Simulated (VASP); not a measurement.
Output of a VASP run:

### OSZICAR
```
       N       E                     dE             d eps       ncg     rms          rms(c)
DAV:   1     0.489617631903E+02    0.48962E+02   -0.66752E+03   580   0.139E+03
DAV:   2    -0.605541941744E+01   -0.55017E+02   -0.52807E+02   710   0.238E+02
DAV:   3    -0.115604271471E+02   -0.55050E+01   -0.54881E+01  1018   0.611E+01
DAV:   4    -0.116985099947E+02   -0.13808E+00   -0.13789E+00   812   0.117E+01
DAV:   5    -0.117015879444E+02   -0.30779E-02   -0.30764E-02   900   0.142E+00    0.472E+00
DAV:   6    -0.114290843970E+02    0.27250E+00   -0.49806E-01   628   0.356E+00    0.355E+00
DAV:   7    -0.114049774792E+02    0.24107E-01   -0.21672E-01   816   0.262E+00    0.210E+00
DAV:   8    -0.114107166683E+02   -0.57392E-02   -0.32538E-02   644   0.162E+00    0.729E-01
DAV:   9    -0.114101993590E+02    0.51731E-03   -0.20559E-03   788   0.325E-01    0.169E-01
DAV:  10    -0.114103412332E+02   -0.14187E-03   -0.36797E-04   644   0.229E-01    0.472E-02
DAV:  11    -0.114103445501E+02   -0.33169E-05   -0.25041E-05   848   0.593E-02    0.206E-02
DAV:  12    -0.114103452595E+02   -0.70941E-06   -0.25535E-06   754   0.147E-02
   1 F= -.25118354E+01 E0= -.25118354E+01  d E =-.251184E+01
       N       E                     dE             d eps       ncg     rms          rms(c)
DAV:   1    -0.108057504926E+02    0.60459E+00   -0.13859E+01   622   0.352E+01    0.830E+00
DAV:   2    -0.104108947985E+02    0.39486E+00   -0.16953E+00   684   0.110E+01    0.328E+00
DAV:   3    -0.102968509036E+02    0.11404E+00   -0.34044E-01   596   0.400E+00    0.233E+00
DAV:   4    -0.102936581433E+02    0.31928E-02   -0.18710E-02   920   0.101E+00    0.945E-01
DAV:   5    -0.102914528142E+02    0.22053E-02   -0.10883E-02   706   0.830E-01    0.259E-01
DAV:   6    -0.102912688492E+02    0.18397E-03   -0.12177E-03   778   0.355E-01    0.128E-01
DAV:   7    -0.102912725557E+02   -0.37065E-05   -0.32387E-05   770   0.649E-02    0.165E-02
DAV:   8    -0.102912723975E+02    0.15821E-06   -0.41172E-06   644   0.215E-02
   2 F= -.25980931E+01 E0= -.25980931E+01  d E =-.862577E-01
       N       E                     dE             d eps       ncg     rms          rms(c)
DAV:   1    -0.108391231699E+02   -0.54785E+00   -0.17602E+00   596   0.117E+01    0.250E+00
DAV:   2    -0.107874287604E+02    0.51694E-01   -0.26721E-01   828   0.406E+00    0.121E+00
DAV:   3    -0.107724932508E+02    0.14936E-01   -0.40239E-02   594   0.137E+00    0.642E-01
DAV:   4    -0.107719190777E+02    0.57417E-03   -0.22853E-03   898   0.347E-01    0.374E-01
DAV:   5    -0.107717163278E+02    0.20275E-03   -0.69206E-04   774   0.244E-01    0.734E-02
DAV:   6    -0.107717210545E+02   -0.47267E-05   -0.17365E-04   806   0.116E-01    0.242E-02
DAV:   7    -0.107717220444E+02   -0.98992E-06   -0.47149E-06   732   0.221E-02
   3 F= -.26483627E+01 E0= -.26483627E+01  d E =-.136527E+00
```

File OUTCAR:
```
------------------------ aborting loop because EDIFF is reached ----------------------------------------
  FORCE on cell =-STRESS in cart. coord.  units (eV):
  Direction    XX          YY          ZZ          XY          YZ          ZX
  --------------------------------------------------------------------------------------
  Total        8.1109327      8.1109327      8.1109327      0.0000000      0.0000000      0.0000000
  in kB      449.3116160    449.3116160    449.3116160      0.0000000      0.0000000      0.0000000
  external PRESSURE =      -0.6883840 kB  Pullay stress =     450.0000000 kB
  volume of cell :       28.92
      direct lattice vectors                 reciprocal lattice vectors
    -0.000000000  2.436321395  2.436321395    -0.205227439  0.205227439  0.205227439
     2.436321395  0.000000000  2.436321395     0.205227439 -0.205227439  0.205227439
     2.436321395  2.436321395 -0.000000000     0.205227439  0.205227439 -0.205227439
 POSITION                                       TOTAL-FORCE (eV/Angst)
 -----------------------------------------------------------------------------------
      1.21816      1.21816      1.21816         0.000000      0.000000      0.000000
      3.65448      3.65448      3.65448        -0.000000     -0.000000     -0.000000
      0.00000      0.00000      0.00000        -0.000000      0.000000     -0.000000
 -----------------------------------------------------------------------------------
    total drift:                                0.000000     -0.000000      0.000000
  FREE ENERGIE OF THE ION-ELECTRON SYSTEM (eV)
  ---------------------------------------------------
  free  energy   TOTEN  =       -10.7717220444 eV

  energy  without entropy=      -10.7717220444  energy(sigma->0) =      -10.77172204
  enthalpy is  TOTEN    =        -2.6483627209 eV   P V=        8.1233593235

 reached required accuracy - stopping structural energy minimisation
```
(Selected blocks of OUTCAR.)

### POSCAR
```
Li2S
1
    0.0000000000     2.5114726514     2.5114726514
    2.5114726514     0.0000000000     2.5114726514
    2.5114726514     2.5114726514     0.0000000000
Li S
2 1
Direct
  0.2500000000   0.2500000000   0.2500000000
  0.7500000000   0.7500000000   0.7500000000
  0.0000000000   0.0000000000   0.0000000000
```

Problem. Write an INCAR and KPOINTS that could have produced this output.

Solution. Several could match; the one computed here: the input of the run itself, PBEsol GGA, plane waves, VASP's PBE PAW potentials (set 64).

File KPOINTS:
```
Automatic
0
Gamma
 8 8 8
```

INCAR:
```
# general
SYSTEM =Li2S
PREC   =Accurate
ENCUT  =620   # plane-wave cut-off (eV)
LREAL  =.FALSE.
LASPH  =.TRUE.   # aspherical one-centre terms

# electronic loop
EDIFF  =1E-6   # SCF stop (eV)
NELM   =100   # most electronic steps
ALGO   =Normal   # blocked Davidson

# smearing
ISMEAR =0
SIGMA  =0.05

# functional
GGA    =PS

# ions
IBRION =2
NSW    =40   # most ionic steps
ISIF   =3   # ions, shape and volume
EDIFFG =-0.02
PSTRESS=450

# output
LWAVE  =.FALSE.
LCHARG =.FALSE.
```

POTCAR, in this order: Li_sv S (PBE.64 set). Program: vasp_std.

Energy and stress use the plane-wave basis of the starting cell.

The compound is Li2S in the antifluorite structure. This run relaxes it under an external pressure of 45 GPa. Symmetry was kept, so distortions that lower it aren't found.
